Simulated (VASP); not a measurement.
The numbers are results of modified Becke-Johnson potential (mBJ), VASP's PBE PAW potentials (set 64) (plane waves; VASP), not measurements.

A VASP calculation is set up with these files.

### POSCAR
```
C
3.5562410
  1.0000000972   0.0000000000   0.0000000000
  0.0000000000   0.7072544798   0.0000000000
  0.0000000000   0.0000000000   0.7067158009
C
4
Cartesian
  0.9999631806   0.0000000000   0.0000000000
  0.2500369409   0.0000000000   0.3533579004
  0.4999631320   0.3536272399   0.3533579004
  0.7500369895   0.3536272399   0.0000000000
```

KPOINTS_OPT:
```
k-points along high-symmetry lines
15
Line-mode
Reciprocal
  0.000000   0.000000   0.000000 ! GAMMA
  0.500000   0.500000   0.000000 ! S

  0.000000   0.000000   0.000000 ! GAMMA
  0.000000   0.000000   0.500000 ! Z

  0.000000   0.000000   0.000000 ! GAMMA
  0.500000   0.000000   0.000000 ! X

  0.000000   0.000000   0.000000 ! GAMMA
  0.000000   0.500000   0.000000 ! Y

  0.000000   0.000000   0.000000 ! GAMMA
  0.500000   0.000000   0.500000 ! U

  0.000000   0.000000   0.000000 ! GAMMA
  0.000000   0.500000   0.500000 ! T

  0.500000   0.500000   0.000000 ! S
  0.500000   0.500000   0.500000 ! R

  0.000000   0.000000   0.500000 ! Z
  0.500000   0.500000   0.500000 ! R
```

File KPOINTS:
```
Regular mesh
0
gamma
  6 9 9
```

INCAR:
```
SYSTEM=C
PREC=Accurate; ENCUT=520; LREAL=.FALSE.
LASPH=.TRUE.
EDIFF=1E-6; NELM=200; ALGO=Normal
LMIXTAU=.TRUE.
ISMEAR=0; SIGMA=0.05
METAGGA=MBJ
ISIF=0
LWAVE=.FALSE.; LCHARG=.FALSE.; LORBIT=11
```

POTCAR, in this order: C (PBE.64 set). Program: vasp_std. Read from the step before: WAVECAR.

What VASP printed:

### OSZICAR
```
       N       E                     dE             d eps       ncg     rms          rms(c)
DAV:   1    -0.469352783329E+01   -0.46935E+01   -0.19837E+00  2408   0.161E+01    0.107E+00
DAV:   2    -0.526134674597E+01   -0.56782E+00   -0.42251E+00  2400   0.249E+01    0.396E+00
DAV:   3    -0.561809572187E+01   -0.35675E+00   -0.86164E-02  3004   0.302E+00    0.461E+00
DAV:   4    -0.459488722776E+01    0.10232E+01   -0.72810E-02  2416   0.290E+00    0.319E+00
DAV:   5    -0.365318053898E+01    0.94171E+00   -0.51408E-02  2592   0.198E+00    0.117E+00
DAV:   6    -0.318392063584E+01    0.46926E+00   -0.96630E-03  2788   0.115E+00    0.432E-01
DAV:   7    -0.284842052275E+01    0.33550E+00   -0.75963E-03  2536   0.968E-01    0.162E-01
DAV:   8    -0.267827751092E+01    0.17014E+00   -0.47820E-03  2588   0.772E-01    0.918E-02
DAV:   9    -0.273285216004E+01   -0.54575E-01   -0.79375E-04  2868   0.379E-01    0.114E-01
DAV:  10    -0.271927070540E+01    0.13581E-01   -0.86790E-05  2660   0.121E-01    0.834E-02
DAV:  11    -0.270279413622E+01    0.16477E-01   -0.80945E-05  2732   0.751E-02    0.214E-02
DAV:  12    -0.269615160048E+01    0.66425E-02   -0.19911E-05  2816   0.521E-02    0.113E-02
DAV:  13    -0.269647207741E+01   -0.32048E-03   -0.71578E-07  1824   0.121E-02    0.709E-03
DAV:  14    -0.269401258003E+01    0.24595E-02   -0.25794E-07  1496   0.700E-03    0.582E-03
DAV:  15    -0.269679251471E+01   -0.27799E-02   -0.53756E-07  1424   0.830E-03    0.806E-04
DAV:  16    -0.269625570564E+01    0.53681E-03   -0.19292E-07  1396   0.484E-03    0.724E-04
DAV:  17    -0.269683863165E+01   -0.58293E-03   -0.15162E-08  1388   0.134E-03    0.125E-04
DAV:  18    -0.269682293844E+01    0.15693E-04   -0.11046E-08  1396   0.126E-03    0.224E-04
DAV:  19    -0.269693256841E+01   -0.10963E-03   -0.13611E-09  1392   0.409E-04    0.481E-05
DAV:  20    -0.269692999192E+01    0.25765E-05   -0.64023E-10  1388   0.292E-04    0.635E-05
DAV:  21    -0.269695503466E+01   -0.25043E-04   -0.59659E-11  1380   0.937E-05    0.202E-05
DAV:  22    -0.269696286294E+01   -0.78283E-05   -0.52759E-11  1360   0.862E-05    0.388E-06
DAV:  23    -0.269697003241E+01   -0.71695E-05   -0.68167E-12  1364   0.291E-05    0.133E-05
DAV:  24    -0.269696808843E+01    0.19440E-05   -0.18454E-12  1360   0.176E-05    0.673E-06
DAV:  25    -0.269696597532E+01    0.21131E-05   -0.13184E-12  1364   0.880E-06    0.313E-06
DAV:  26    -0.269696454158E+01    0.14337E-05   -0.81548E-13  1340   0.487E-06    0.195E-06
DAV:  27    -0.269696312721E+01    0.14144E-05    0.12229E-13  1336   0.563E-06    0.406E-07
DAV:  28    -0.269696295519E+01    0.17202E-06    0.94057E-13  1340   0.435E-06
   1 F= -.26969630E+01 E0= -.26969630E+01  d E =-.287828E-13
       N       E                     dE             ncg
       N       E                     dE             ncg
```

File OUTCAR:
```
------------------------ aborting loop because EDIFF is reached ----------------------------------------
  volume of cell :       22.48
      direct lattice vectors                 reciprocal lattice vectors
     3.556241346  0.000000000  0.000000000     0.281195763  0.000000000  0.000000000
     0.000000000  2.515167379  0.000000000     0.000000000  0.397587854  0.000000000
     0.000000000  0.000000000  2.513251706     0.000000000  0.000000000  0.397890907
 POSITION                                       TOTAL-FORCE (eV/Angst)
 -----------------------------------------------------------------------------------
      3.55611      0.00000      0.00000         0.015181     -0.000000      0.000000
      0.88919      0.00000      1.25663        -0.015181     -0.000000     -0.000000
      1.77799      1.25758      1.25663         0.015181      0.000000      0.000000
      2.66731      1.25758      0.00000        -0.015181      0.000000     -0.000000
 -----------------------------------------------------------------------------------
    total drift:                                0.000000      0.000000     -0.000000
  FREE ENERGIE OF THE ION-ELECTRON SYSTEM (eV)
  ---------------------------------------------------
  free  energy   TOTEN  =        -2.6969629552 eV

  energy  without entropy=       -2.6969629552  energy(sigma->0) =       -2.69696296

     CMBJ =    1.0000

     CMBJA=   -0.0120

     CMBJB=    1.0230

     CMBJE=    0.5000

    CMBJ =    1.2752

 total charge

# of ion       s       p       d       tot
------------------------------------------
    1        0.872   1.742   0.000   2.614
    2        0.872   1.742   0.000   2.614
    3        0.872   1.742   0.000   2.614
    4        0.872   1.742   0.000   2.614
--------------------------------------------------
tot          3.486   6.970   0.000  10.456
```
(Selected blocks of OUTCAR.)

File OUTCAR:
```
 val. band max:        9.5878154787   @ k =   0.0000   0.0000   0.0000

 cond. band min:      14.5796605734   @ k =   0.0000   0.3333   0.3333


 Fermi energy:         9.8211727027

 k-point     1 :       0.0000    0.0000    0.0000
  band No.  band energies     occupation
      1     -12.2682      2.00000
      2      -3.4963      2.00000
      3      -3.4890      2.00000
      4       3.3949      2.00000
      5       3.4130      2.00000
      6       9.5788      2.00000
      7       9.5805      2.00000
      8       9.5878      2.00000
      9      15.1776      0.00000
     10      15.2092      0.00000
     11      16.2222      0.00000
     12      16.2325      0.00000

 k-point     2 :       0.1667    0.0000    0.0000
  band No.  band energies     occupation
      1     -12.0092      2.00000
      2      -6.0332      2.00000
      3      -0.7097      2.00000
      4       3.6457      2.00000
      5       3.6636      2.00000
      6       8.7336      2.00000
      7       8.7449      2.00000
      8       8.9347      2.00000
      9      14.6328      0.00000
     10      16.0060      0.00000
     11      16.3810      0.00000
     12      17.3309      0.00000

 k-point     3 :       0.3333    0.0000    0.0000
  band No.  band energies     occupation
      1     -11.2367      2.00000
      2      -8.2144      2.00000
      3       2.1494      2.00000
      4       4.3871      2.00000
      5       4.4044      2.00000
      6       7.1188      2.00000
      7       7.1330      2.00000
      8       7.2335      2.00000
      9      14.5837      0.00000
     10      15.4728      0.00000
     11      18.2931      0.00000
     12      19.7133      0.00000

 k-point     4 :       0.5000    0.0000    0.0000
  band No.  band energies     occupation
      1      -9.9633      2.00000
      2      -9.9633      2.00000
      3       4.8745      2.00000
      4       4.8745      2.00000
      5       5.5781      2.00000
      6       5.5781      2.00000
...
```

mBJ is a potential without an energy functional, so only the levels count.

The compound is C in the diamond structure. This is a bulk cell without surfaces, standing for a (110) film held at an in-plane strain of +0 % and +0 %. It is very slightly off cubic, which splits levels at Γ that are degenerate in ideal diamond.
